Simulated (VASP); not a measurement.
# PdS2 (Pbca) in VASP: single point with PBEsol

Aim: the single point of PdS2 with PBEsol.

Program: VASP 6.6.1. These are calculated values, not measurements. Logs are shortened: lines on timing, memory, paths and dates and some standing lists are left out, and cuts for length are marked.

**1. The cell of the first run**

Symmetry: Pbca, No. 61, orthorhombic system. The conventional cell has a = 5.469 Å, b = 5.541 Å, c = 7.360 Å, α = 90.00°, β = 90.00°, γ = 90.00°. Within 3.2 Å of Pd (site symmetry -1) lie 6 S at 2.31 to 3.18 Å. S (site symmetry 1) has 1 S at 2.09 Å and 2 Pd at 2.31 to 2.32 Å within 2.8 Å.

**2. Single point, PBEsol**

File INCAR:

```
SYSTEM = PdS2
ALGO = Normal
EDIFF = 1E-6
ENCUT = 630
GGA = PS
GGA_COMPAT = .FALSE.
ISIF = 2
ISMEAR = -1
LASPH = .TRUE.
LCHARG = .TRUE.
LELF = .TRUE.
LREAL = .FALSE.
LVHAR = .TRUE.
LWAVE = .FALSE.
NBANDS = 72
NELM = 120
PREC = Accurate
SIGMA = 0.0244
```

File KPOINTS:

```
k-points
0
G
  5 4 3
  0 0 0
```

File POSCAR:

```
PdS2
1.0
    5.4692118188      0.0000000000      0.0000000000
    0.0000000000      5.5413975811      0.0000000000
    0.0000000000      0.0000000000      7.3603256479
Pd S
4 8
Direct
    0.0000000000      0.0000000000      0.0000000000
    0.5000000000      0.0000000000      0.5000000000
    0.5000000000      0.5000000000      0.0000000000
    0.0000000000      0.5000000000      0.5000000000
    0.3935724842      0.3885215964      0.4168334966
    0.1064275158      0.6114784036      0.9168334966
    0.8935724842      0.1114784036      0.5831665034
    0.6064275158      0.8885215964      0.0831665034
    0.6064275158      0.6114784036      0.5831665034
    0.8935724842      0.3885215964      0.0831665034
    0.1064275158      0.8885215964      0.4168334966
    0.3935724842      0.1114784036      0.9168334966
```

Potentials or basis: VASP PAW PBE potentials, release 64 (Pd_sv_GW, S).

Command:

```
$ cat potpaw_PBE.64/Pd_sv_GW/POTCAR potpaw_PBE.64/S/POTCAR > POTCAR
$ mpirun -np 1 vasp_std > vasp.out
```

OUTCAR:

```text
SYSTEM = PdS2
   EDIFF = 1E-6
   ENCUT = 630
   GGA = PS
   ISIF = 2
   ISMEAR = -1
   LASPH = .TRUE.
   LREAL = .FALSE.
   NELM = 120
   PREC = Accurate

 ion  position               nearest neighbor table
   1  0.000  0.000  0.000-   6 2.31  10 2.31   8 2.32  12 2.32
   2  0.500  0.000  0.500-   5 2.31   9 2.31   7 2.32  11 2.32
   3  0.500  0.500  0.000-   8 2.31  12 2.31  10 2.32   6 2.32
   4  0.000  0.500  0.500-   7 2.31  11 2.31   9 2.32   5 2.32
   5  0.394  0.389  0.417-   9 2.09   2 2.31   4 2.32
   6  0.106  0.611  0.917-  10 2.09   1 2.31   3 2.32
   7  0.894  0.111  0.583-  11 2.09   4 2.31   2 2.32
   8  0.606  0.889  0.083-  12 2.09   3 2.31   1 2.32
   9  0.606  0.611  0.583-   5 2.09   2 2.31   4 2.32
  10  0.894  0.389  0.083-   6 2.09   1 2.31   3 2.32
  11  0.106  0.889  0.417-   7 2.09   4 2.31   2 2.32
  12  0.394  0.111  0.917-   8 2.09   3 2.31   1 2.32

  LATTYP: Found a simple orthorhombic cell.
 ALAT       =     5.4692118188
 B/A-ratio  =     1.0131985677
 C/A-ratio  =     1.3457744720

  Lattice vectors:

 A1 = (   5.4692118188,   0.0000000000,   0.0000000000)
 A2 = (   0.0000000000,   5.5413975811,   0.0000000000)
 A3 = (   0.0000000000,   0.0000000000,   7.3603256479)

Analysis of symmetry for initial positions (statically):
=====================================================================
 Subroutine PRICEL returns:
 Original cell was already a primitive cell.

 Routine SETGRP: Setting up the symmetry group for a
 simple orthorhombic supercell.

 Subroutine GETGRP returns: Found  8 space group operations
 (whereof  2 operations were pure point group operations)
 out of a pool of  8 trial point group operations.

The static configuration has the point symmetry S_2 .
 The point group associated with its full space group is D_2h.

Analysis of symmetry for dynamics (positions and initial velocities):
=====================================================================
 Subroutine PRICEL returns:
 Original cell was already a primitive cell.

 Routine SETGRP: Setting up the symmetry group for a
 simple orthorhombic supercell.

 Subroutine GETGRP returns: Found  8 space group operations
 (whereof  2 operations were pure point group operations)
 out of a pool of  8 trial point group operations.

The dynamic configuration has the point symmetry S_2 .
 The point group associated with its full space group is D_2h.

 Subroutine INISYM returns: Found  8 space group operations
 (whereof  2 operations are pure point group operations),
 and found     1 'primitive' translations

----------------------------------------------------------------------------------------

                                     Primitive cell

  volume of cell :     223.0700

  direct lattice vectors                    reciprocal lattice vectors
     5.469211819  0.000000000  0.000000000     0.182841702  0.000000000  0.000000000
     0.000000000  5.541397581  0.000000000     0.000000000  0.180459890  0.000000000
     0.000000000  0.000000000  7.360325648     0.000000000  0.000000000  0.135863554

  length of vectors
     5.469211819  5.541397581  7.360325648     0.182841702  0.180459890  0.135863554

  position of ions in fractional coordinates (direct lattice)
     0.000000000  0.000000000  0.000000000
     0.500000000  0.000000000  0.500000000
     0.500000000  0.500000000  0.000000000
     0.000000000  0.500000000  0.500000000
     0.393572484  0.388521596  0.416833497
     0.106427516  0.611478404  0.916833497
     0.893572484  0.111478404  0.583166503
     0.606427516  0.888521596  0.083166503
     0.606427516  0.611478404  0.583166503
     0.893572484  0.388521596  0.083166503
     0.106427516  0.888521596  0.416833497
     0.393572484  0.111478404  0.916833497

  ion indices of the primitive-cell ions
   primitive index   ion index
                 1           1
                 2           2
                 3           3
                 4           4
                 5           5
                 6           6
                 7           7
                 8           8
                 9           9
                10          10
                11          11
                12          12

----------------------------------------------------------------------------------------

 KPOINTS: k-points

Automatic generation of k-mesh.
 Grid dimensions read from file:
 generate k-points for:    5    4    3

 Generating k-lattice:

  Cartesian coordinates                     Fractional coordinates (reciprocal lattice)
     0.036568340  0.000000000  0.000000000     0.200000000  0.000000000  0.000000000
     0.000000000  0.045114973  0.000000000     0.000000000  0.250000000  0.000000000
     0.000000000  0.000000000  0.045287851     0.000000000  0.000000000  0.333333333

  Length of vectors
     0.036568340  0.045114973  0.045287851

  Shift w.r.t. Gamma in fractional coordinates (k-lattice)
     0.000000000  0.000000000  0.000000000

 Subroutine IBZKPT returns following result:
 ===========================================

 Found     18 irreducible k-points:

 Following reciprocal coordinates:
            Coordinates               Weight
  0.000000  0.000000  0.000000      1.000000
  0.200000  0.000000  0.000000      2.000000
  0.400000  0.000000  0.000000      2.000000
  0.000000  0.250000  0.000000      2.000000
  0.200000  0.250000  0.000000      4.000000
  0.400000  0.250000  0.000000      4.000000
[... 10 lines left out ...]
  0.200000  0.500000  0.333333      4.000000
  0.400000  0.500000  0.333333      4.000000
   k-points           NKPTS =     18   k-points in BZ     NKDIM =     18   number of bands    NBANDS=     72
   number of dos      NEDOS =    301   number of ions     NIONS =     12
   total plane-waves  NPLWV = 138240
   dimension x,y,z NGX =    48 NGY =   48 NGZ =   60
   dimension x,y,z NGXF=    96 NGYF=   96 NGZF=  120
   ions per type =               4   8
   NGX,Y,Z   is equivalent  to a cutoff of  14.59, 14.40, 13.55 a.u.
   NGXF,Y,Z  is equivalent  to a cutoff of  29.18, 28.80, 27.10 a.u.
 SYSTEM =  PdS2
   PREC   = accura    normal or accurate (medium, high low for compatibility)
   ISTART =      0    job   : 0-new  1-cont  2-samecut
   ICHARG =      2    charge: 1-file 2-atom 10-const
   ISPIN  =      1    spin polarized calculation?
   LNONCOLLINEAR =      F non collinear calculations
   LSORBIT =      F    spin-orbit coupling
   LASPH  =      T    aspherical Exc in radial PAW
   ENCUT  =  630.0 eV  46.30 Ry    6.80 a.u.  11.19 11.34 15.06*2*pi/ulx,y,z
   NELM   =    120;   NELMIN=  2; NELMDL= -5     # of ELM steps
   EDIFF  = 0.1E-05   stopping-criterion for ELM
   LREAL  =      F    real-space projection
   EDIFFG = 0.1E-04   stopping-criterion for IOM
   NSW    =      0    number of steps for IOM
   IBRION =     -1    ionic relax: 0-MD 1-quasi-New 2-CG
   NFREE  =      0    steps in history (QN), initial steepest desc. (CG)
   ISIF   =      2    stress and relaxation
   ISYM   =      2    0-nonsym 1-usesym 2-fastsym
   POTIM  = 0.5000    time-step for ionic-motion
   TEBEG  =    0.0;   TEEND  =   0.0 temperature during run
   PSTRESS=    0.0 pullay stress
   NELECT =     120.0000    total number of electrons
   NUPDOWN=      -1.0000    fix difference up-down
   EMIN   =  10.00;   EMAX   =-10.00  energy-range for DOS
   EFERMI =   0.00;   METHOD = LEGACY
   ISMEAR =    -1;   SIGMA  =   0.02  broadening in eV -4-tet -1-fermi 0-gaus
   EFERMI_NEDOS =   21; number of points for ismear=-14 and -15
   IALGO  =     38    algorithm
   IMIX   =      4    mixing-type and parameters
     AMIX     =   0.40;   BMIX     =  1.00
     AMIX_MAG =   1.60;   BMIX_MAG =  1.00
  volume/ion in A,a.u.               =      18.59       125.45
  Fermi-wavevector in a.u.,A,eV,Ry     =   1.331440  2.516056 24.119484  1.772732
  Thomas-Fermi vector in A             =   2.460451
   LORBIT       =      0    0 simple, 1 ext, 2 COOP (PROOUT), +10 PAW based schemes
   GGA     = PS    functional components
   LHFCALC =     F    Hartree Fock is set to
   AEXX    =    0.0000 exact exchange contribution
   IVDW    =     0    specifies the selected vdW correction
   LEPSILON=     F    determine dielectric tensor
   LRPA    =     F    only Hartree local field effects (RPA)
 non-spin polarized calculation
  energy-cutoff  :      630.00
  volume of cell :      223.07
 maximum number of plane-waves:      8026
 NGX is ok and might be reduce to    48
   NGX = 23   NGY = 23   NGZ = 31

 number of electron     120.0000026 magnetization

 Free energy of the ion-electron system (eV)
  ---------------------------------------------------
  ext. energy  EPLUGINS =         0.00000000
  ---------------------------------------------------
  free energy    TOTEN  =       -57.07757865 eV

  energy without entropy =      -57.07399351  energy(sigma->0) =      -57.07578608

 E-fermi :   6.4048     XC(G=0): -10.7030

 val. band max:        6.3934020581   @ k =   0.4000   0.5000   0.0000
 cond. band min:       6.4286693376   @ k =   0.2000   0.0000   0.0000
 fundamental gap:      0.0352672795
 Fermi energy:         6.4047827986

 k-point     1 :       0.0000    0.0000    0.0000
  band No.  band energies     occupation
      1     -78.8399      2.00000
      2     -78.8398      2.00000
      3     -78.8397      2.00000
      4     -78.8397      2.00000
      5     -44.8923      2.00000
      6     -44.8922      2.00000
[... 64 lines left out ...]
     71      10.8052      0.00000
     72      11.1009      0.00000

 k-point     2 :       0.2000    0.0000    0.0000
  band No.  band energies     occupation
      1     -78.8399      2.00000
      2     -78.8398      2.00000
      3     -78.8397      2.00000
      4     -78.8397      2.00000
      5     -44.8920      2.00000
      6     -44.8919      2.00000
[... 1192 lines left out ...]
 k-point    18 :       0.4000    0.5000    0.3333
  band No.  band energies     occupation
      1     -78.8398      2.00000
      2     -78.8398      2.00000
      3     -78.8398      2.00000
      4     -78.8398      2.00000
      5     -44.8907      2.00000
      6     -44.8907      2.00000
[... 64 lines left out ...]
     71      10.9192      0.00000
     72      10.9192      0.00000

------------------------ aborting loop because EDIFF is reached ----------------------------------------

  FORCE on cell =-STRESS in cart. coord.  units (eV):
  Direction    XX          YY          ZZ          XY          YZ          ZX
  --------------------------------------------------------------------------------------
  -------------------------------------------------------------------------------------
  Total       -0.3549695     -0.3365405     -0.1944322     -0.0000000      0.0000000      0.0000000
  in kB       -2.5495325     -2.4171679     -1.3964895     -0.0000000      0.0000000      0.0000000
  external PRESSURE =      -2.1210633 kB  Pullay stress =       0.0000000 kB

 VOLUME and BASIS-vectors are now :
 -----------------------------------------------------------------------------
  energy-cutoff  :      630.00
  volume of cell :      223.07
      direct lattice vectors                 reciprocal lattice vectors
     5.469211819  0.000000000  0.000000000     0.182841702  0.000000000  0.000000000
     0.000000000  5.541397581  0.000000000     0.000000000  0.180459890  0.000000000
     0.000000000  0.000000000  7.360325648     0.000000000  0.000000000  0.135863554

 POSITION                                       TOTAL-FORCE (eV/Angst)
 -----------------------------------------------------------------------------------
      0.00000      0.00000      0.00000         0.000000      0.000000      0.000000
      2.73461      0.00000      3.68016         0.000000      0.000000      0.000000
      2.73461      2.77070      0.00000         0.000000      0.000000      0.000000
      0.00000      2.77070      3.68016         0.000000      0.000000      0.000000
      2.15253      2.15295      3.06803         0.036741      0.039814      0.035701
      0.58207      3.38844      6.74819        -0.036741     -0.039814      0.035701
      4.88714      0.61775      4.29230         0.036741     -0.039814     -0.035701
      3.31668      4.92365      0.61213        -0.036741      0.039814     -0.035701
      3.31668      3.38844      4.29230        -0.036741     -0.039814     -0.035701
      4.88714      2.15295      0.61213         0.036741      0.039814     -0.035701
      0.58207      4.92365      3.06803        -0.036741      0.039814      0.035701
      2.15253      0.61775      6.74819         0.036741     -0.039814      0.035701
 -----------------------------------------------------------------------------------
    total drift:                                0.000000      0.000000     -0.000000

  FREE ENERGIE OF THE ION-ELECTRON SYSTEM (eV)
  ---------------------------------------------------
  free  energy   TOTEN  =       -57.0775786471 eV

  energy  without entropy=      -57.0739935132  energy(sigma->0) =      -57.07578608
```

Wall time 10 min (1 thread of Intel Xeon Platinum 8259CL at 2.50GHz (Skylake/Cascade Lake), shared host); peak memory 0.56 GiB.

What came out:

```yaml
Free_energy: -57.0776 eV
Pressure: -0.2 GPa
Largest_force: 0.065 eV/Å
Band_gap_on_the_k_mesh: zero (bands 60 and 61 overlap by 0.13 eV)
```

Forces in eV/Å, atoms in the order of the input:
```
Pd   0.000  0.000  0.000
Pd   0.000  0.000  0.000
Pd   0.000  0.000  0.000
Pd   0.000  0.000  0.000
S    0.037  0.040  0.036
S   -0.037 -0.040  0.036
S    0.037 -0.040 -0.036
S   -0.037  0.040 -0.036
S   -0.037 -0.040 -0.036
S    0.037  0.040 -0.036
S   -0.037  0.040  0.036
S    0.037 -0.040  0.036
```

Caveat: the PAW data sets were made with another functional, which shifts forces and pressure a little.

The gap in the log of VASP goes by the Fermi energy; the results here count the filled bands.